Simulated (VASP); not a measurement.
```
CELL_PARAMETERS angstrom
      5.55713     0.00000     0.00000
      0.00000     3.54268     0.00000
      0.00000     0.00000    27.63067
ATOMIC_POSITIONS crystal
  Tl 0.25000 0.50000 0.35011
  Tl 0.75000 0.00000 0.31983
  Tl 0.25000 0.00000 0.46296
  Tl 0.75000 0.50000 0.42717
  Tl 0.25000 0.50000 0.57283
  Tl 0.75000 0.00000 0.53704
  Tl 0.25000 0.00000 0.68017
  Tl 0.75000 0.50000 0.64989
```

The numbers are results of r2SCAN meta-GGA, VASP's PBE PAW potentials (set 64) (plane waves; VASP), not measurements. Run with PREC = Normal, EDIFF = 1E-5, 400 eV cut-off, 5×8×1 Γ-centred mesh, first-order Methfessel-Paxton smearing of 0.10 eV, potentials Tl_d.

Question: The ions are relaxed. Give the cell that the relaxation ends in.

Answer: 
```
CELL_PARAMETERS angstrom
      5.55713     0.00000     0.00000
      0.00000     3.54268     0.00000
      0.00000     0.00000    27.63067
ATOMIC_POSITIONS crystal
  Tl 0.25000 0.50000 0.35261
  Tl 0.75000 0.00000 0.31907
  Tl 0.25000 0.00000 0.46259
  Tl 0.75000 0.50000 0.42790
  Tl 0.25000 0.50000 0.57210
  Tl 0.75000 0.00000 0.53741
  Tl 0.25000 0.00000 0.68093
  Tl 0.75000 0.50000 0.64739
```

The relaxation takes 8 ionic steps. In the first, the electronic self-consistency was not reached, so its energy, force and pressure can't be compared with the later ones, and the drop in energy to step 2 is not a gain from relaxation.

```tsv
step	E(σ→0) (eV)	max force (eV/Å)	pressure (GPa)	volume (Å³)
1	-424.3978	0.082	0.41	543.97
2	-424.5712	0.084	-0.23	543.97
3	-424.5729	0.072	-0.24	543.97
4	-424.5749	0.050	-0.25	543.97
5	-424.5730	0.078	-0.27	543.97
6	-424.5750	0.040	-0.26	543.97
7	-424.5758	0.037	-0.25	543.97
8	-424.5772	0.026	-0.22	543.97
```

The cell is a thin slab with vacuum, built from Tl (hcp): (100) face.
